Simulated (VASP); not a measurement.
Input:

```
CELL_PARAMETERS angstrom
      1.50316    -2.60355     0.00000
      1.50316     2.60355     0.00000
      0.00000     0.00000     3.29222
ATOMIC_POSITIONS crystal
  Al 0.00000 0.00000 0.00000
  B  0.33333 0.66667 0.50000
  B  0.66667 0.33333 0.50000
```

The numbers are results of PBE GGA, VASP's PBE PAW potentials (set 64) (plane waves; VASP), not measurements. Numerical set-up: 600 eV cut-off, 12×12×8 Γ-centred mesh, first-order Methfessel-Paxton smearing of 0.10 eV, potentials Al B.

Each row applies one change to this cell, which was relaxed at other settings and keeps the small stress of the first row; at a fixed cut-off the stress holds a Pulay part, so it need not integrate to ΔE exactly. Stress is in GPa, positive when the cell is compressed.

```json
[
 {"change": "none", "ΔE (meV/atom)": "0.0", "σxx": "0.41", "σyy": "0.41", "σzz": "0.00", "largest shear component, with its sign (GPa)": "0.00", "largest force (eV/Å)": "0.000"},
 {"change": "atom 2 (B) moved by -0.100 Å along z", "ΔE (meV/atom)": "?", "σxx": "?", "σyy": "?", "σzz": "?", "largest shear component, with its sign (GPa)": "?", "largest force (eV/Å)": "?"},
 {"change": "isotropic strain of +4.0 %", "ΔE (meV/atom)": "65.1", "σxx": "-21.25", "σyy": "-21.25", "σzz": "-11.16", "largest shear component, with its sign (GPa)": "0.00", "largest force (eV/Å)": "0.000"},
 {"change": "atom 1 (Al) moved by 0.200 Å along x", "ΔE (meV/atom)": "24.1", "σxx": "2.84", "σyy": "0.74", "σzz": "3.67", "largest shear component, with its sign (GPa)": "0.00", "largest force (eV/Å)": "0.734"},
 {"change": "isotropic strain of -1.5 %", "ΔE (meV/atom)": "?", "σxx": "?", "σyy": "?", "σzz": "?", "largest shear component, with its sign (GPa)": "?", "largest force (eV/Å)": "?"},
 {"change": "biaxial strain of -1.0 % in the xz plane with the ions relaxed", "ΔE (meV/atom)": "3.1", "σxx": "6.36", "σyy": "0.97", "σzz": "4.58", "largest shear component, with its sign (GPa)": "0.00", "largest force (eV/Å)": "0.000"},
 {"change": "isotropic strain of +0.5 %", "ΔE (meV/atom)": "0.9", "σxx": "-2.82", "σyy": "-2.82", "σzz": "-2.02", "largest shear component, with its sign (GPa)": "0.00", "largest force (eV/Å)": "0.000"}
]
```

Problem. Fill in the missing entries.

Solution. 
- isotropic strain of -1.5 %, ΔE (meV/atom): 11.5
- isotropic strain of -1.5 %, σxx: 11.02
- isotropic strain of -1.5 %, σyy: 11.02
- isotropic strain of -1.5 %, σzz: 6.72
- isotropic strain of -1.5 %, largest shear component, with its sign (GPa): 0.00
- isotropic strain of -1.5 %, largest force (eV/Å): 0.000
- atom 2 (B) moved by -0.100 Å along z, ΔE (meV/atom): 11.1
- atom 2 (B) moved by -0.100 Å along z, σxx: 0.74
- atom 2 (B) moved by -0.100 Å along z, σyy: 0.74
- atom 2 (B) moved by -0.100 Å along z, σzz: 0.33
- atom 2 (B) moved by -0.100 Å along z, largest shear component, with its sign (GPa): 0.00
- atom 2 (B) moved by -0.100 Å along z, largest force (eV/Å): 0.669

Failed runs are left out, and for metals the shear rows, which the mesh's noise covers.

The compound is AlB2 in the AlB2 type structure. The electron count is odd and the run is not spin-polarised, which forces a metal.
